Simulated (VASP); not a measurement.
Consider the following.

```xyz
2
Lattice="0.0000 3.3028 3.3028 3.3028 0.0000 3.3028 3.3028 3.3028 0.0000" Properties=species:S:1:pos:R:3 pbc="T T T"
Sn     0.0000     0.0000     0.0000
Sn     1.6514     1.6514     1.6514
```

These are rev-vdW-DF2, VASP's PBE PAW potentials (set 64) (plane waves; VASP) values and carry that method's errors. Spin-orbit coupling is left out, though in tin it visibly splits levels such as the threefold one at Γ near the Fermi level. Numerical set-up: 520 eV cut-off, Gaussian smearing of 0.050 eV, potentials Sn_d.

Give the energies of bands 12 to 17 at the high-symmetry points, in eV from the Fermi level.

```
band      Γ      X      U      L      W
----  -----  -----  -----  -----  -----
12    -1.12  -7.36  -6.90  -6.13  -7.32
13     0.11  -2.28  -3.13  -1.02  -2.81
14     0.11  -2.28  -1.94  -1.02  -2.81
15     0.11   0.85   1.10  -0.16   3.23
16     2.15   0.85   3.26   3.21   3.23
17     2.15   7.34   5.49   3.21   4.00
```

It has no gap at this level: it comes out as a metal or semimetal.

The compound is Sn in the diamond structure, grey tin, stable below 13 °C. It was relaxed first, which changed the volume by +5 %.
